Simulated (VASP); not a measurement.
VASP runs on FeO (rock salt, AFM-II order) share one base input (PBE GGA, plane waves, VASP's PBE PAW potentials (set 64)) and change the settings named in each case.

POSCAR:
```
FeO
1.0
  4.4166000000   2.2083000000   2.2083000000
  2.2083000000   4.4166000000   2.2083000000
  2.2083000000   2.2083000000   4.4166000000
Fe O
2 2
Cart
  0.0000000000   0.0000000000   0.0000000000
  4.4166000000   4.4166000000   4.4166000000
  2.2083000000   2.2083000000   2.2083000000
  6.6249000000   6.6249000000   6.6249000000
```

**INCAR**
```
SYSTEM = FeO
PREC = Accurate
ENCUT = 520
EDIFF = 1E-6
NELM = 100
ALGO = Normal
LREAL = .FALSE.
LASPH = .TRUE.
ISMEAR = 0
SIGMA = 0.05
GGA = PE
LMAXMIX = 4
ISPIN = 2
MAGMOM = 4.0 -4.0 0.0 0.0
LORBIT = 10
LWAVE = .FALSE.
LCHARG = .FALSE.
ISIF = 2
```

KPOINTS:
```
Automatic
0
gamma
8 8 8
0 0 0
```

POTCAR, in this order: Fe O (PBE.64 set). Program: vasp_std.

| change | E(σ→0) (eV/atom) | pressure (GPa) | moment (μB) | −TS (eV) |
|---|---|---|---|---|
| base run | -7.4176 | -12.26 | 0.00 | -0.0070 |
| ISPIN = 1, the spin start removed | -6.6204 | -32.12 | - | -0.0284 |
| MAGMOM = 0 0 0 0 | -6.6204 | -32.10 | 0.00 | -0.0284 |
| MAGMOM = 0.8 -0.8 0.0 0.0 | -7.4176 | -12.24 | 0.00 | -0.0070 |
| MAGMOM = 6.0 -2.0 0.0 0.0 | -7.4176 | -12.29 | 0.00 | -0.0070 |
| MAGMOM = 4.0 4.0 0.0 0.0 | (withheld) | (withheld) | (withheld) | (withheld) |

**Question.** What belongs in the gaps?

**Answer.** 
- MAGMOM = 4.0 4.0 0.0 0.0, E(σ→0) (eV/atom): -7.4361
- MAGMOM = 4.0 4.0 0.0 0.0, pressure (GPa): -11.62
- MAGMOM = 4.0 4.0 0.0 0.0, moment (μB): 8.01
- MAGMOM = 4.0 4.0 0.0 0.0, −TS (eV): -0.0041

Left out are runs that ran out of time, are held back, or changed the cell or the kind of run, fixed moments of cells without a moment, rows past the twelfth, gaps on odd meshes, pressures of charged cells and columns that move by less than the noise.

The compound is FeO in the rock salt, AFM-II order structure. The cell was not relaxed at this level. The last row is a ferromagnetic state in the same cell. That it ends below the AFM-II state is a result of plain PBE in this fixed, undistorted cell: real FeO is antiferromagnetic at low temperature.
